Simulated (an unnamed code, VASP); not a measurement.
YbN: VASP beside the unnamed code

```xyz
2
Lattice="0.0000 2.6528 2.6528 2.6528 0.0000 2.6528 2.6528 2.6528 0.0000" Properties=species:S:1:pos:R:3 pbc="T T T"
Yb    0.0000    0.0000    0.0000
N     1.3264    1.3264    1.3264
```

The cell comes from a database or a generator and needn't be the stable form of this composition.

Alike in both runs: task single point; functional PBE; k mesh 9 × 9 × 9; occupations fermi-dirac, width 0.05 eV; collinear spin.

|  | VASP | unnamed code |
| --- | --- | --- |
| version | VASP 6.6.1 | unnamed code |
| potentials or method | VASP PAW PBE potentials, release 64 (Yb, N) | unnamed-code PAW |
| plane-wave cutoff (eV) | 520 | 420 |
| valence electrons in the cell | 29 | 29 |

VASP gave:

| Quantity | Value |
| --- | --- |
| gap on the k mesh at the Fermi level (eV) | none |
| pressure (GPa) | -5.6 |
| net moment per atom (μB) | 0.50 |
| size of the moment on the site where the two differ most (μB) | 0.23 |

Task: What did the unnamed code give for the same quantities?

Result: gap on the k mesh at the Fermi level (eV): none; pressure (GPa): -6.2; net moment per atom (μB): 0.50; size of the moment on the site where the two differ most (μB): 0.28.

Site moments also hang on the region over which each program counts them. A gap of «none» marks a metal or a gap that the smearing closes.

Caveats: spin-orbit coupling is left out, which moves the levels of the heavy elements; without U or exact exchange the f levels are misplaced, which can close gaps and shift moments and volumes. With open d or f shells a metallic result of PBE can be an artefact of self-interaction; +U or a hybrid may open a gap. The state reached can hang on the start; a lower one may exist.

How long it took:

|  | VASP | unnamed code |
| --- | --- | --- |
| wall time | not given | 7.8 s |
| run on | 1 core | 2 threads |
| processor | Intel Xeon Platinum 8488C (Sapphire Rapids) | Intel Xeon at 2.7 GHz |
| launch command | `mpirun -np 1 vasp_std > vasp.out` | `dft run input.yaml --threads 2 --pin off --max-ram 5120MiB --backend cpu --events-out ev --progress --plain --runs-dir out` |

Each time is that of a single run on a host shared with other jobs, which can slow it. A time includes anything else that the run computed. The unnamed code was a development build.
